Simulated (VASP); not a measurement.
Data:

```xyz
2
Lattice="1.3357 -2.3250 0.0000 1.3357 2.3250 0.0000 0.0000 0.0000 4.8776" Properties=species:S:1:pos:R:3 pbc="T T T"
Zn     1.3357     0.7750     1.2194
Zn     1.3357    -0.7750     3.6582
```

Computed with PBE GGA, VASP's PBE PAW potentials (set 64) (plane waves; VASP). Run with 480 eV cut-off, 14×14×8 Γ-centred mesh, first-order Methfessel-Paxton smearing of 0.10 eV, potentials Zn.

Problem. Predict the energy per atom (σ→0), band gap (on the k-mesh) with the smallest direct gap where there is one.

Solution. 
| Property | Value |
|---|---|
| band gap (on the k-mesh) | none (metal, semimetal or under 0.01 eV) |
| energy per atom (σ→0) | -1.106 eV/atom |

The absolute energy has meaning only against runs of the same code, potentials and settings.

The compound is Zn in the hcp structure. This cell was strained or had an atom moved on purpose.
